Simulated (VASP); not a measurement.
# Al3Ga (Im-3m) in VASP: a series of runs

Runs on Al3Ga. Level: PBE. Tasks: single point.

All numbers are computed with VASP 6.6.1; they aren't measurements. Logs are shortened: lines on timing, memory, paths and dates and some standing lists are left out, and cuts for length are marked.

### 1 The cell of the first run

Symmetry: Im-3m, No. 229, cubic system. The conventional cell has a = 5.393 Å, b = 5.393 Å, c = 5.393 Å, α = 90.00°, β = 90.00°, γ = 90.00°. Al (site symmetry 4/mmm) has 4 Al at 2.70 Å and 2 Ga at 2.70 Å within 3.6 Å. Within 3.6 Å of Ga (site symmetry m-3m) lie 6 Al at 2.70 Å.

The cell was generated, and may not be a known phase.

### 2 Single point, PBE

Contents of INCAR:

```
SYSTEM = Al3Ga
PREC = Accurate ; ENCUT = 500
EDIFF = 1E-6 ; ISMEAR = 0
SIGMA = 0.1 ; LREAL = .False.
LASPH = .True. ; NELM = 120
ALGO = Normal ; ISIF = 2
LWAVE = .False. ; LCHARG = .True.
GGA = PE ; LELF = .True.
LVHAR = .True. ; NBANDS = 19
GGA_COMPAT = .False.
```

Contents of KPOINTS:

```
Automatic mesh
0
Gamma
  4 4 4
  0 0 0
```

Contents of POSCAR:

```
Al3Ga
1.0
   -2.6964212443      2.6964212443      2.6964212443
    2.6964212443     -2.6964212443      2.6964212443
    2.6964212443      2.6964212443     -2.6964212443
Al Ga
3 1
Direct
    0.0000000000      0.5000000000      0.5000000000
    0.5000000000      0.0000000000      0.5000000000
    0.5000000000      0.5000000000      0.0000000000
    0.0000000000      0.0000000000      0.0000000000
```

Potentials or basis: VASP PAW PBE potentials, release 64 (Al, Ga_d).

Run with:

```
> cat potpaw_PBE.64/Al/POTCAR potpaw_PBE.64/Ga_d/POTCAR > POTCAR
> mpirun -np 1 vasp_std > vasp.out
```

OUTCAR:

```text
SYSTEM = Al3Ga
   PREC = Accurate
   ENCUT = 500
   EDIFF = 1E-6
   ISMEAR = 0
   LREAL = .False.
   LASPH = .True.
   NELM = 120
   ISIF = 2
   GGA = PE

 ion  position               nearest neighbor table
   1  0.000  0.500  0.500-   2 2.70   3 2.70   4 2.70   4 2.70   3 2.70   2 2.70
   2  0.500  0.000  0.500-   1 2.70   3 2.70   4 2.70   3 2.70   4 2.70   1 2.70
   3  0.500  0.500  0.000-   1 2.70   2 2.70   4 2.70   2 2.70   1 2.70   4 2.70
   4  0.000  0.000  0.000-   1 2.70   2 2.70   3 2.70   1 2.70   2 2.70   3 2.70

  LATTYP: Found a body centered cubic cell.
 ALAT       =     5.3928424886

  Lattice vectors:

 A1 = (  -2.6964212443,   2.6964212443,   2.6964212443)
 A2 = (   2.6964212443,  -2.6964212443,   2.6964212443)
 A3 = (   2.6964212443,   2.6964212443,  -2.6964212443)

Analysis of symmetry for initial positions (statically):
=====================================================================
 Subroutine PRICEL returns:
 Original cell was already a primitive cell.

 Routine SETGRP: Setting up the symmetry group for a
 body centered cubic supercell.

 Subroutine GETGRP returns: Found 48 space group operations
 (whereof 48 operations were pure point group operations)
 out of a pool of 48 trial point group operations.

The static configuration has the point symmetry O_h .

Analysis of symmetry for dynamics (positions and initial velocities):
=====================================================================
 Subroutine PRICEL returns:
 Original cell was already a primitive cell.

 Routine SETGRP: Setting up the symmetry group for a
 body centered cubic supercell.

 Subroutine GETGRP returns: Found 48 space group operations
 (whereof 48 operations were pure point group operations)
 out of a pool of 48 trial point group operations.

The dynamic configuration has the point symmetry O_h .

 Subroutine INISYM returns: Found 48 space group operations
 (whereof 48 operations are pure point group operations),
 and found     1 'primitive' translations

----------------------------------------------------------------------------------------

                                     Primitive cell

  volume of cell :      78.4193

  direct lattice vectors                    reciprocal lattice vectors
    -2.696421244  2.696421244  2.696421244     0.000000000  0.185430967  0.185430967
     2.696421244 -2.696421244  2.696421244     0.185430967  0.000000000  0.185430967
     2.696421244  2.696421244 -2.696421244     0.185430967  0.185430967  0.000000000

  length of vectors
     4.670338594  4.670338594  4.670338594     0.262238989  0.262238989  0.262238989

  position of ions in fractional coordinates (direct lattice)
     0.000000000  0.500000000  0.500000000
     0.500000000  0.000000000  0.500000000
     0.500000000  0.500000000  0.000000000
     0.000000000  0.000000000  0.000000000

  ion indices of the primitive-cell ions
   primitive index   ion index
                 1           1
                 2           2
                 3           3
                 4           4

----------------------------------------------------------------------------------------

 KPOINTS: Automatic mesh

Automatic generation of k-mesh.
 Grid dimensions read from file:
 generate k-points for:    4    4    4

 Generating k-lattice:

  Cartesian coordinates                     Fractional coordinates (reciprocal lattice)
     0.000000000  0.046357742  0.046357742     0.250000000  0.000000000  0.000000000
     0.046357742  0.000000000  0.046357742     0.000000000  0.250000000  0.000000000
     0.046357742  0.046357742  0.000000000     0.000000000  0.000000000  0.250000000

  Length of vectors
     0.065559747  0.065559747  0.065559747

  Shift w.r.t. Gamma in fractional coordinates (k-lattice)
     0.000000000  0.000000000  0.000000000

 Subroutine IBZKPT returns following result:
 ===========================================

 Found      8 irreducible k-points:

 Following reciprocal coordinates:
            Coordinates               Weight
  0.000000  0.000000  0.000000      1.000000
  0.250000  0.000000  0.000000     12.000000
  0.500000  0.000000  0.000000      6.000000
  0.250000  0.250000  0.000000     24.000000
  0.250000  0.250000  0.250000      2.000000
 -0.250000  0.250000  0.250000      6.000000
  0.500000  0.500000  0.250000     12.000000
  0.500000  0.500000  0.500000      1.000000
   k-points           NKPTS =      8   k-points in BZ     NKDIM =      8   number of bands    NBANDS=     19
   number of dos      NEDOS =    301   number of ions     NIONS =      4
   total plane-waves  NPLWV =  46656
   dimension x,y,z NGX =    36 NGY =   36 NGZ =   36
   dimension x,y,z NGXF=    72 NGYF=   72 NGZF=   72
   ions per type =               3   1
   NGX,Y,Z   is equivalent  to a cutoff of  12.81, 12.81, 12.81 a.u.
   NGXF,Y,Z  is equivalent  to a cutoff of  25.63, 25.63, 25.63 a.u.
 SYSTEM =  Al3Ga
   PREC   = accura    normal or accurate (medium, high low for compatibility)
   ISTART =      0    job   : 0-new  1-cont  2-samecut
   ICHARG =      2    charge: 1-file 2-atom 10-const
   ISPIN  =      1    spin polarized calculation?
   LNONCOLLINEAR =      F non collinear calculations
   LSORBIT =      F    spin-orbit coupling
   LASPH  =      T    aspherical Exc in radial PAW
   ENCUT  =  500.0 eV  36.75 Ry    6.06 a.u.   8.52  8.52  8.52*2*pi/ulx,y,z
   NELM   =    120;   NELMIN=  2; NELMDL= -5     # of ELM steps
   EDIFF  = 0.1E-05   stopping-criterion for ELM
   LREAL  =      F    real-space projection
   EDIFFG = 0.1E-04   stopping-criterion for IOM
   NSW    =      0    number of steps for IOM
   IBRION =     -1    ionic relax: 0-MD 1-quasi-New 2-CG
   NFREE  =      0    steps in history (QN), initial steepest desc. (CG)
   ISIF   =      2    stress and relaxation
   ISYM   =      2    0-nonsym 1-usesym 2-fastsym
   POTIM  = 0.5000    time-step for ionic-motion
   TEBEG  =    0.0;   TEEND  =   0.0 temperature during run
   PSTRESS=    0.0 pullay stress
   NELECT =      22.0000    total number of electrons
   NUPDOWN=      -1.0000    fix difference up-down
   EMIN   =  10.00;   EMAX   =-10.00  energy-range for DOS
   EFERMI =   0.00;   METHOD = LEGACY
   ISMEAR =     0;   SIGMA  =   0.10  broadening in eV -4-tet -1-fermi 0-gaus
   EFERMI_NEDOS =   21; number of points for ismear=-14 and -15
   IALGO  =     38    algorithm
   IMIX   =      4    mixing-type and parameters
     AMIX     =   0.40;   BMIX     =  1.00
     AMIX_MAG =   1.60;   BMIX_MAG =  1.00
  volume/ion in A,a.u.               =      19.60       132.30
  Fermi-wavevector in a.u.,A,eV,Ry     =   1.071704  2.025226 15.626950  1.148548
  Thomas-Fermi vector in A             =   2.207452
   LORBIT       =      0    0 simple, 1 ext, 2 COOP (PROOUT), +10 PAW based schemes
   GGA     = PE    functional components
   LHFCALC =     F    Hartree Fock is set to
   AEXX    =    0.0000 exact exchange contribution
   IVDW    =     0    specifies the selected vdW correction
   LEPSILON=     F    determine dielectric tensor
   LRPA    =     F    only Hartree local field effects (RPA)
 non-spin polarized calculation
 Gauss-broadening in eV      SIGMA  =   0.10
  energy-cutoff  :      500.00
  volume of cell :       78.42
 maximum number of plane-waves:      2010
 NGX is ok and might be reduce to    36
   NGX = 17   NGY = 17   NGZ = 17

 number of electron      22.0000001 magnetization

 Free energy of the ion-electron system (eV)
  ---------------------------------------------------
  ext. energy  EPLUGINS =         0.00000000
  ---------------------------------------------------
  free energy    TOTEN  =       -13.06923394 eV

  energy without entropy =      -13.04924509  energy(sigma->0) =      -13.05923952

 E-fermi :   5.6403     XC(G=0):  -9.8323

 val. band max:        5.2292886933   @ k =   0.2500   0.2500   0.0000
 cond. band min:       5.6684644716   @ k =   0.5000   0.5000   0.2500
 fundamental gap:      0.4391757783
 Fermi energy:         5.6403081934

 k-point     1 :       0.0000    0.0000    0.0000
  band No.  band energies     occupation
      1      -9.1148      2.00000
      2      -9.1148      2.00000
      3      -9.0613      2.00000
      4      -9.0613      2.00000
      5      -9.0613      2.00000
      6      -4.3428      2.00000
[... 11 lines left out ...]
     18       8.2799      0.00000
     19      14.5714      0.00000

 k-point     2 :       0.2500    0.0000    0.0000
  band No.  band energies     occupation
      1      -9.1162      2.00000
      2      -9.1137      2.00000
      3      -9.0625      2.00000
      4      -9.0603      2.00000
      5      -9.0573      2.00000
      6      -3.7166      2.00000
[... 11 lines left out ...]
     18      10.6172      0.00000
     19      11.6935      0.00000

 k-point     3 :       0.5000    0.0000    0.0000
  band No.  band energies     occupation
      1      -9.1179      2.00000
      2      -9.1127      2.00000
      3      -9.0636      2.00000
      4      -9.0593      2.00000
      5      -9.0532      2.00000
      6      -2.0891      2.00000
[... 11 lines left out ...]
     18      13.7995      0.00000
     19      13.9180      0.00000

 k-point     4 :       0.2500    0.2500    0.0000
  band No.  band energies     occupation
      1      -9.1164      2.00000
      2      -9.1140      2.00000
      3      -9.0624      2.00000
      4      -9.0589      2.00000
      5      -9.0551      2.00000
      6      -2.4894      2.00000
[... 11 lines left out ...]
     18      12.2648      0.00000
     19      13.3274      0.00000

 k-point     5 :       0.2500    0.2500    0.2500
  band No.  band energies     occupation
      1      -9.1126      2.00000
      2      -9.1126      2.00000
      3      -9.0594      2.00000
      4      -9.0594      2.00000
      5      -9.0594      2.00000
      6      -1.2512      2.00000
[... 11 lines left out ...]
     18      10.4287      0.00000
     19      11.6691      0.00000

 k-point     6 :      -0.2500    0.2500    0.2500
  band No.  band energies     occupation
      1      -9.1201      2.00000
      2      -9.1154      2.00000
      3      -9.0585      2.00000
      4      -9.0585      2.00000
      5      -9.0578      2.00000
      6      -3.0971      2.00000
[... 11 lines left out ...]
     18      13.0632      0.00000
     19      13.0632      0.00000

 k-point     7 :       0.5000    0.5000    0.2500
  band No.  band energies     occupation
      1      -9.1218      2.00000
      2      -9.1193      2.00000
      3      -9.0590      2.00000
      4      -9.0568      2.00000
      5      -9.0538      2.00000
      6      -1.5507      2.00000
[... 11 lines left out ...]
     18      13.1467      0.00000
     19      13.6062      0.00000

 k-point     8 :       0.5000    0.5000    0.5000
  band No.  band energies     occupation
      1      -9.1258      2.00000
      2      -9.1258      2.00000
      3      -9.0543      2.00000
      4      -9.0543      2.00000
      5      -9.0543      2.00000
      6      -0.6914      2.00000
[... 11 lines left out ...]
     18      12.1120      0.00000
     19      15.3039      0.00000

------------------------ aborting loop because EDIFF is reached ----------------------------------------

  FORCE on cell =-STRESS in cart. coord.  units (eV):
  Direction    XX          YY          ZZ          XY          YZ          ZX
  --------------------------------------------------------------------------------------
  -------------------------------------------------------------------------------------
  Total        0.1276094      0.1276094      0.1276094      0.0000000      0.0000000     -0.0000000
  in kB        2.6071747      2.6071747      2.6071747      0.0000000      0.0000000     -0.0000000
  external PRESSURE =       2.6071747 kB  Pullay stress =       0.0000000 kB

 VOLUME and BASIS-vectors are now :
 -----------------------------------------------------------------------------
  energy-cutoff  :      500.00
  volume of cell :       78.42
      direct lattice vectors                 reciprocal lattice vectors
    -2.696421244  2.696421244  2.696421244     0.000000000  0.185430967  0.185430967
     2.696421244 -2.696421244  2.696421244     0.185430967  0.000000000  0.185430967
     2.696421244  2.696421244 -2.696421244     0.185430967  0.185430967  0.000000000

 POSITION                                       TOTAL-FORCE (eV/Angst)
 -----------------------------------------------------------------------------------
      2.69642      0.00000      0.00000        -0.000000     -0.000000     -0.000000
      0.00000      2.69642      0.00000        -0.000000      0.000000      0.000000
      0.00000      0.00000      2.69642        -0.000000     -0.000000      0.000000
      0.00000      0.00000      0.00000         0.000000      0.000000      0.000000
 -----------------------------------------------------------------------------------
    total drift:                                0.000000     -0.000000     -0.000000

  FREE ENERGIE OF THE ION-ELECTRON SYSTEM (eV)
  ---------------------------------------------------
  free  energy   TOTEN  =       -13.0692339442 eV

  energy  without entropy=      -13.0492450946  energy(sigma->0) =      -13.05923952
```

It took 16 s on 1 thread of Intel Xeon (Emerald Rapids), shared host; peak memory 0.2 GiB.

What came out:

- Free energy: -13.0692 eV
- Pressure: 0.3 GPa
- Band gap on the k mesh: zero (bands 11 and 12 overlap by 3.37 eV)

Levels at points of the mesh, in eV from the Fermi level:
| k point | band 8 | band 9 | band 10 | band 11 | band 12 | band 13 | band 14 | band 15 |
| --- | --- | --- | --- | --- | --- | --- | --- | --- |
| (0.00, 0.00, 0.00) | -0.61 | -0.61 | -0.61 | -0.55 | -0.55 | -0.55 | 0.07 | 0.07 |
| (0.50, 0.00, 0.00) | -3.20 | -2.78 | -1.92 | -1.72 | 1.67 | 2.06 | 3.20 | 3.42 |
| (0.50, 0.50, 0.50) | -5.08 | -4.18 | -4.18 | -4.18 | 2.89 | 2.89 | 2.89 | 6.17 |

Caveat: the k points lie up to 0.41 Å⁻¹ apart, too coarse for converged energies and pressures of a metal.

[end of part 1 of 2]

The gap in the log of VASP goes by the Fermi energy; the results here count the filled bands.